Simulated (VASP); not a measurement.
All values below come from PBE GGA, VASP's PBE PAW potentials (set 64) (plane waves; VASP).

VASP input:

### INCAR
```
ISIF = 3
LMAXMIX = 6   # l cut-off of mixed one-centre charges
GGA = PE
SIGMA = 0.1   # width (eV)
SYSTEM = Cu3Au
ALGO = Normal   # blocked Davidson
IBRION = 2
ISMEAR = 1
LWAVE = .FALSE.
LASPH = .TRUE.   # aspherical one-centre terms
LREAL = .FALSE.
NSW = 60   # most ionic steps
EDIFF = 1E-6   # SCF stop (eV)
EDIFFG = -0.02
ENCUT = 400
LCHARG = .FALSE.
NELM = 100
PREC = Accurate
```

File KPOINTS:
```
Automatic
0
gamma
7 7 7
```

File POSCAR:
```
Cu3Au
1.0
  3.7680212953   0.0000000000   0.0000000000
  0.0000000000   3.7680212953   0.0000000000
  0.0000000000   0.0000000000   3.7680212953
Cu Au
3 1
Cartesian
  0.0000000000   1.8840106477   1.8840106477
  1.8840106477   0.0000000000   1.8840106477
  1.8840106477   1.8840106477   0.0000000000
  0.0000000000   0.0000000000   0.0000000000
```

POTCAR, in this order: Cu Au (PBE.64 set). Program: vasp_std.

The resulting files:

OUTCAR:
```
 ion  position               nearest neighbor table
   1  0.000  0.500  0.500-   2 2.66   3 2.66   4 2.66   3 2.66   4 2.66   2 2.66   4 2.66   4 2.66
                             2 2.66   3 2.66   3 2.66   2 2.66
   2  0.500  0.000  0.500-   1 2.66   3 2.66   4 2.66   3 2.66   4 2.66   1 2.66   3 2.66   3 2.66
                             1 2.66   4 2.66   4 2.66   1 2.66
   3  0.500  0.500  0.000-   1 2.66   2 2.66   4 2.66   1 2.66   2 2.66   2 2.66   4 2.66   2 2.66
                             1 2.66   4 2.66   1 2.66   4 2.66
   4  0.000  0.000  0.000-   1 2.66   2 2.66   3 2.66   1 2.66   2 2.66   1 2.66   3 2.66   1 2.66
                             2 2.66   3 2.66   2 2.66   3 2.66
  LATTYP: Found a simple cubic cell.
 ALAT       =     3.7680212953
 Subroutine PRICEL returns:
 Original cell was already a primitive cell.
 Subroutine GETGRP returns: Found 48 space group operations
The static configuration has the point symmetry O_h .
The dynamic configuration has the point symmetry O_h .
 Subroutine INISYM returns: Found 48 space group operations
 Subroutine IBZKPT returns following result:
 Found     20 irreducible k-points:

 Following reciprocal coordinates:
            Coordinates               Weight
  0.000000  0.000000  0.000000      1.000000
  0.142857  0.000000  0.000000      6.000000
  0.285714  0.000000  0.000000      6.000000
  0.428571  0.000000  0.000000      6.000000
  0.142857  0.142857  0.000000     12.000000
  0.285714  0.142857  0.000000     24.000000
  0.428571  0.142857  0.000000     24.000000
  0.285714  0.285714  0.000000     12.000000
  0.428571  0.285714  0.000000     24.000000
  0.428571  0.428571  0.000000     12.000000
  0.142857  0.142857  0.142857      8.000000
  0.285714  0.142857  0.142857     24.000000
  0.428571  0.142857  0.142857     24.000000
  0.285714  0.285714  0.142857     24.000000
  0.428571  0.285714  0.142857     48.000000
  0.428571  0.428571  0.142857     24.000000
  0.285714  0.285714  0.285714      8.000000
  0.428571  0.285714  0.285714     24.000000
  0.428571  0.428571  0.285714     24.000000
  0.428571  0.428571  0.428571      8.000000
   k-points           NKPTS =     20   k-points in BZ     NKDIM =     20   number of bands    NBANDS=     26
   number of dos      NEDOS =    301   number of ions     NIONS =      4
   total plane-waves  NPLWV =  21952
   dimension x,y,z NGX =    28 NGY =   28 NGZ =   28
   dimension x,y,z NGXF=    56 NGYF=   56 NGZF=   56
   ions per type =               3   1
   PREC   = accura    normal or accurate (medium, high low for compatibility)
   ISTART =      0    job   : 0-new  1-cont  2-samecut
   ICHARG =      2    charge: 1-file 2-atom 10-const
   ISPIN  =      1    spin polarized calculation?
   LNONCOLLINEAR =      F non collinear calculations
   LSORBIT =      F    spin-orbit coupling
   INIWAV =      1    electr: 0-lowe 1-rand  2-diag
   ENCUT  =  400.0 eV  29.40 Ry    5.42 a.u.   6.14  6.14  6.14*2*pi/ulx,y,z
   NELM   =    100;   NELMIN=  2; NELMDL= -5     # of ELM steps
   EDIFF  = 0.1E-05   stopping-criterion for ELM
   LREAL  =      F    real-space projection
   NLSPLINE    = F    spline interpolate recip. space projectors
   LMAXMIX     =    6 max onsite mixed and CHGCAR
   VOSKOWN=      0    Vosko Wilk Nusair interpolation
   EDIFFG = -.2E-01   stopping-criterion for IOM
   NSW    =     60    number of steps for IOM
   NBLOCK =      1;   KBLOCK =     60    inner block; outer block
   IBRION =      2    ionic relax: 0-MD 1-quasi-New 2-CG
   NFREE  =      1    steps in history (QN), initial steepest desc. (CG)
   ISIF   =      3    stress and relaxation
   ISYM   =      2    0-nonsym 1-usesym 2-fastsym
   TEIN   =    0.0    initial temperature
   TEBEG  =    0.0;   TEEND  =   0.0 temperature during run
   SMASS  =  -3.00    Nose mass-parameter (am)
   PSTRESS=    0.0 pullay stress
   NELECT =      44.0000    total number of electrons
   EFERMI =   0.00;   METHOD = LEGACY
...
```

File OSZICAR:
```
       N       E                     dE             d eps       ncg     rms          rms(c)
DAV:   1     0.329536452197E+03    0.32954E+03   -0.17483E+04  1072   0.224E+03
DAV:   2     0.126720597413E+02   -0.31686E+03   -0.30778E+03  1044   0.406E+02
DAV:   3    -0.163372523939E+02   -0.29009E+02   -0.27739E+02  1350   0.164E+02
DAV:   4    -0.172123046136E+02   -0.87505E+00   -0.86926E+00  1426   0.305E+01
DAV:   5    -0.172239390116E+02   -0.11634E-01   -0.11622E-01  1512   0.299E+00    0.153E+01
DAV:   6    -0.157551876607E+02    0.14688E+01   -0.26979E+01  1172   0.117E+02    0.744E+00
DAV:   7    -0.146159421459E+02    0.11392E+01   -0.71105E+00  1282   0.868E+01    0.485E+00
DAV:   8    -0.146113654456E+02    0.45767E-02   -0.48749E-01  1438   0.821E+00    0.325E+00
DAV:   9    -0.146178455029E+02   -0.64801E-02   -0.34104E-01  1628   0.138E+01    0.210E+00
DAV:  10    -0.145829371685E+02    0.34908E-01   -0.17281E-01  1672   0.111E+01    0.202E-01
DAV:  11    -0.145838776478E+02   -0.94048E-03   -0.15151E-02  1552   0.160E+00    0.209E-01
DAV:  12    -0.145837469614E+02    0.13069E-03   -0.34783E-04  1496   0.220E-01    0.837E-02
DAV:  13    -0.145837090126E+02    0.37949E-04   -0.17440E-04  1438   0.132E-01    0.173E-02
DAV:  14    -0.145837084875E+02    0.52504E-06   -0.12455E-05  1094   0.368E-02    0.107E-02
DAV:  15    -0.145837084158E+02    0.71775E-07   -0.38144E-07   574   0.100E-02
   1 F= -.14583708E+02 E0= -.14582869E+02  d E =-.145837E+02
       N       E                     dE             d eps       ncg     rms          rms(c)
DAV:   1    -0.147604066107E+02   -0.17670E+00   -0.28750E+00  1184   0.315E+01    0.331E+00
DAV:   2    -0.146442100066E+02    0.11620E+00   -0.14683E+00  1130   0.285E+01    0.148E+00
DAV:   3    -0.145899206174E+02    0.54289E-01   -0.34463E-01  1158   0.161E+01    0.762E-01
DAV:   4    -0.145860650319E+02    0.38556E-02   -0.13852E-02  1582   0.228E+00    0.517E-01
DAV:   5    -0.145844139744E+02    0.16511E-02   -0.75300E-03  1640   0.206E+00    0.216E-01
DAV:   6    -0.145840023272E+02    0.41165E-03   -0.15074E-03  1600   0.738E-01    0.715E-02
DAV:   7    -0.145839886307E+02    0.13696E-04   -0.40294E-04  1602   0.276E-01    0.209E-02
DAV:   8    -0.145839888507E+02   -0.21999E-06   -0.39778E-05  1354   0.770E-02    0.379E-03
DAV:   9    -0.145839887104E+02    0.14035E-06   -0.12128E-06   616   0.182E-02
   2 F= -.14583989E+02 E0= -.14583150E+02  d E =-.280295E-03
       N       E                     dE             d eps       ncg     rms          rms(c)
DAV:   1    -0.146275066398E+02   -0.43518E-01   -0.66821E-01  1186   0.149E+01    0.166E+00
DAV:   2    -0.146022457099E+02    0.25261E-01   -0.38311E-01  1112   0.145E+01    0.804E-01
DAV:   3    -0.145862111357E+02    0.16035E-01   -0.93469E-02  1170   0.883E+00    0.339E-01
DAV:   4    -0.145856212903E+02    0.58985E-03   -0.41049E-03  1580   0.961E-01    0.256E-01
DAV:   5    -0.145852498914E+02    0.37140E-03   -0.18834E-03  1640   0.100E+00    0.966E-02
DAV:   6    -0.145851474891E+02    0.10240E-03   -0.32101E-04  1578   0.327E-01    0.444E-02
DAV:   7    -0.145851362636E+02    0.11225E-04   -0.10788E-04  1594   0.147E-01    0.734E-03
DAV:   8    -0.145851354905E+02    0.77315E-06   -0.10722E-05  1052   0.367E-02    0.162E-03
DAV:   9    -0.145851355372E+02   -0.46752E-07   -0.23906E-07   542   0.752E-03
   3 F= -.14585136E+02 E0= -.14584295E+02  d E =-.142712E-02
```

### OUTCAR
```
------------------------ aborting loop because EDIFF is reached ----------------------------------------
  FORCE on cell =-STRESS in cart. coord.  units (eV):
  Direction    XX          YY          ZZ          XY          YZ          ZX
  --------------------------------------------------------------------------------------
  Total        0.0184585      0.0184585      0.0184585     -0.0000000      0.0000000      0.0000000
  in kB        0.5486500      0.5486500      0.5486500     -0.0000000      0.0000000      0.0000000
  external PRESSURE =       0.5486500 kB  Pullay stress =       0.0000000 kB
  volume of cell :       53.90
      direct lattice vectors                 reciprocal lattice vectors
     3.777496686 -0.000000000  0.000000000     0.264725580  0.000000000  0.000000000
     0.000000000  3.777496686 -0.000000000     0.000000000  0.264725580 -0.000000000
    -0.000000000  0.000000000  3.777496686    -0.000000000  0.000000000  0.264725580
  FREE ENERGIE OF THE ION-ELECTRON SYSTEM (eV)
  ---------------------------------------------------
  free  energy   TOTEN  =       -14.5851355372 eV

  energy  without entropy=      -14.5826137150  energy(sigma->0) =      -14.58429493

 reached required accuracy - stopping structural energy minimisation
```
(Selected blocks of OUTCAR.)

### CONTCAR
```
Cu3Au
   1.00000000000000
     3.7774966858282553   -0.0000000000000000    0.0000000000000000
     0.0000000000000000    3.7774966858282553   -0.0000000000000000
    -0.0000000000000000    0.0000000000000000    3.7774966858282553
  Cu              Au
     3     1
Direct
     0.0000000000000000    0.5000000000000000    0.5000000000000000
     0.5000000000000000    0.0000000000000000    0.5000000000000000
     0.5000000000000000    0.5000000000000000    0.0000000000000000
     0.0000000000000000    0.0000000000000000    0.0000000000000000
```

The compound is Cu3Au in the L1_2 structure. This run relaxes it. Symmetry was kept, so distortions that lower it aren't found. The start is the result of an earlier pass.
